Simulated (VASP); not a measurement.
VASP ran on this input.

File KPOINTS:
```
Automatic mesh
0
Gamma
5 5 5
0 0 0
```

### POSCAR
```
CsBr
1
    4.3758000000     0.0000000000     0.0000000000
    0.0000000000     4.3758000000     0.0000000000
    0.0000000000     0.0000000000     4.3758000000
Cs Br
1 1
Direct
  0.0274235568   0.0114264820   0.0000000000
  0.5000000000   0.5000000000   0.5000000000
```

INCAR:
```
SYSTEM = CsBr
PREC = Accurate
ENCUT = 400
EDIFF = 1E-6
NELM = 100
ALGO = Normal
LREAL = .FALSE.
LASPH = .TRUE.
ISMEAR = 0
SIGMA = 0.05
GGA = PE
LMAXMIX = 4
LWAVE = .FALSE.
LCHARG = .FALSE.
ISIF = 2
IBRION = 2
NSW = 0
EDIFFG = -0.01
```

POTCAR, in this order: Cs_sv Br (PBE.64 set). Program: vasp_std.

Output

File standard output:
```
 POSCAR found type information on POSCAR CsBr
 POSCAR found :  2 types and       2 ions
 Reading from existing POTCAR
 Reading from existing POTCAR
 LDA part: xc-table for (Slater+PW92), standard interpolation
 POSCAR, INCAR and KPOINTS ok, starting setup
 WAVECAR not read
 entering main loop
       N       E                     dE             d eps       ncg     rms          rms(c)
DAV:   1     0.843646876910E+02    0.84365E+02   -0.56276E+03   936   0.911E+02
DAV:   2    -0.235952479226E+00   -0.84601E+02   -0.79290E+02  1468   0.166E+02
DAV:   3    -0.624191058697E+01   -0.60060E+01   -0.59888E+01  1164   0.509E+01
DAV:   4    -0.629847754585E+01   -0.56567E-01   -0.56541E-01  1116   0.595E+00
DAV:   5    -0.629901250067E+01   -0.53495E-03   -0.53487E-03  1176   0.552E-01    0.181E+00
DAV:   6    -0.605499592159E+01    0.24402E+00   -0.36737E-01  1040   0.305E+00    0.111E+00
DAV:   7    -0.601466208326E+01    0.40334E-01   -0.18137E-01  1184   0.218E+00    0.602E-01
DAV:   8    -0.601761816054E+01   -0.29561E-02   -0.12578E-02  1104   0.799E-01    0.980E-02
DAV:   9    -0.601804055341E+01   -0.42239E-03   -0.23574E-03  1156   0.292E-01    0.802E-02
DAV:  10    -0.601810406898E+01   -0.63516E-04   -0.16940E-04  1112   0.105E-01    0.106E-02
DAV:  11    -0.601810985054E+01   -0.57816E-05   -0.30286E-05  1164   0.336E-02    0.453E-03
DAV:  12    -0.601810994893E+01   -0.98386E-07   -0.61029E-06  1156   0.154E-02
   1 F= -.60181099E+01 E0= -.60181099E+01  d E =-.388242E-14
```

OUTCAR:
```
------------------------ aborting loop because EDIFF is reached ----------------------------------------
  FORCE on cell =-STRESS in cart. coord.  units (eV):
  Direction    XX          YY          ZZ          XY          YZ          ZX
  --------------------------------------------------------------------------------------
  Total        0.0941012      0.1015231      0.1026508      0.0223171      0.0000000      0.0000000
  in kB        1.7994231      1.9413465      1.9629105      0.4267522      0.0000000      0.0000000
  external PRESSURE =       1.9012267 kB  Pullay stress =       0.0000000 kB
  volume of cell :       83.79
      direct lattice vectors                 reciprocal lattice vectors
     4.375800000  0.000000000  0.000000000     0.228529640  0.000000000  0.000000000
     0.000000000  4.375800000  0.000000000     0.000000000  0.228529640  0.000000000
     0.000000000  0.000000000  4.375800000     0.000000000  0.000000000  0.228529640
 POSITION                                       TOTAL-FORCE (eV/Angst)
 -----------------------------------------------------------------------------------
      0.12000      0.05000      0.00000        -0.074198     -0.032033      0.000000
      2.18790      2.18790      2.18790         0.074198      0.032033      0.000000
 -----------------------------------------------------------------------------------
    total drift:                               -0.000035     -0.000052     -0.000000
  FREE ENERGIE OF THE ION-ELECTRON SYSTEM (eV)
  ---------------------------------------------------
  free  energy   TOTEN  =        -6.0181099489 eV

  energy  without entropy=       -6.0181099489  energy(sigma->0) =       -6.01810995
```
(Selected blocks of OUTCAR.)

Problem. The run ends quietly. Is anything wrong with it?

Solution. The cause: NSW = 0, so the ions never move. The run ends without an error. Against the sound run, the energy per atom (σ→0) rises by 0.003 eV/atom; the pressure increases by 0.06 GPa; the largest force increases by 0.080 eV/Å; the band gap stays essentially unchanged. To mend it, set NSW = 40.

The mended run (PBE GGA, plane waves, VASP's PBE PAW potentials (set 64)) converges, and its OSZICAR ends with
```
   6 F= -.60233007E+01 E0= -.60233007E+01  d E =-.519073E-02
```

The compound is CsBr in the CsCl type structure. The cell was not relaxed at this level, atoms are displaced from their ideal sites.
